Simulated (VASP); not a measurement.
Output of a VASP run:

OSZICAR:
```
       N       E                     dE             d eps       ncg     rms          rms(c)
DAV:   1     0.628986539461E+02    0.62899E+02   -0.43326E+03   912   0.668E+02
DAV:   2    -0.320962659755E+01   -0.66108E+02   -0.61589E+02  1312   0.127E+02
DAV:   3    -0.775665813459E+01   -0.45470E+01   -0.45301E+01  1156   0.404E+01
DAV:   4    -0.783717005683E+01   -0.80512E-01   -0.80501E-01  1240   0.688E+00
DAV:   5    -0.783809394048E+01   -0.92388E-03   -0.92385E-03  1148   0.699E-01    0.395E+00
DAV:   6    -0.770190764736E+01    0.13619E+00   -0.15672E-01   992   0.221E+00    0.274E+00
DAV:   7    -0.767563702362E+01    0.26271E-01   -0.14684E-01  1060   0.219E+00    0.782E-01
DAV:   8    -0.767392652354E+01    0.17105E-02   -0.10383E-02  1056   0.648E-01    0.275E-01
DAV:   9    -0.767406093387E+01   -0.13441E-03   -0.11030E-03  1136   0.243E-01    0.894E-02
DAV:  10    -0.767404883812E+01    0.12096E-04   -0.51588E-05  1112   0.542E-02    0.462E-02
DAV:  11    -0.767405578381E+01   -0.69457E-05   -0.20559E-05  1108   0.363E-02    0.305E-02
DAV:  12    -0.767405645691E+01   -0.67310E-06   -0.31853E-06  1080   0.135E-02
   1 F= -.76740565E+01 E0= -.76740565E+01  d E =-.134539E-12
```

File OUTCAR:
```
------------------------ aborting loop because EDIFF is reached ----------------------------------------
  FORCE on cell =-STRESS in cart. coord.  units (eV):
  Direction    XX          YY          ZZ          XY          YZ          ZX
  --------------------------------------------------------------------------------------
  Total        0.5169280      0.4326516      0.3903396     -0.0212124      0.1327768     -0.0043635
  in kB        8.0172820      6.7102000      6.0539625     -0.3289931      2.0592988     -0.0676762
  external PRESSURE =       6.9271481 kB  Pullay stress =       0.0000000 kB
  volume of cell :      103.30
      direct lattice vectors                 reciprocal lattice vectors
     2.081640000 -3.605506000  0.000000000     0.240195231 -0.138676790  0.000000000
     2.081640000  3.605506000  0.000000000     0.240195231  0.138676790  0.000000000
     0.000000000  0.000000000  6.881952000     0.000000000  0.000000000  0.145307610
 POSITION                                       TOTAL-FORCE (eV/Angst)
 -----------------------------------------------------------------------------------
      2.06634     -3.54660      0.03486         0.049442     -0.186999     -0.299288
      2.08251      1.14803      1.67822        -0.024435      0.143997      0.013280
      2.09608     -1.20694      5.16886        -0.025007      0.043002      0.286008
 -----------------------------------------------------------------------------------
    total drift:                               -0.000181     -0.000011      0.000266
  FREE ENERGIE OF THE ION-ELECTRON SYSTEM (eV)
  ---------------------------------------------------
  free  energy   TOTEN  =        -7.6740564569 eV

  energy  without entropy=       -7.6740564569  energy(sigma->0) =       -7.67405646
```
(Selected blocks of OUTCAR.)

### POSCAR
```
MgI2
1
    2.0816400000    -3.6055060000     0.0000000000
    2.0816400000     3.6055060000     0.0000000000
    0.0000000000     0.0000000000     6.8819520000
Mg I
1 2
Direct
 -0.0118450000   0.0044940000   0.0050660000
  0.3410030000   0.6594130000   0.2438580000
  0.6708420000   0.3360930000   0.7510750000
```

Q: Reconstruct the remaining input files.

A: One answer among several that fit: the input of the run itself, PBE GGA, plane waves, VASP's PBE PAW potentials (set 64).

File KPOINTS:
```
Automatic mesh
0
Gamma
5 5 3
0 0 0
```

### INCAR
```
SYSTEM = MgI2
PREC = Accurate
ENCUT = 300
EDIFF = 1E-6
NELM = 100
ALGO = Normal
LREAL = .FALSE.
LASPH = .TRUE.
ISMEAR = -1
SIGMA = 0.01
GGA = PE
LMAXMIX = 4
LWAVE = .FALSE.
LCHARG = .FALSE.
ISIF = 2
```

POTCAR, in this order: Mg I (PBE.64 set). Program: vasp_std.

The structure is a typed MgI2 crystal (P-3m1). The cell was not relaxed at this level, atoms are displaced from their ideal sites.
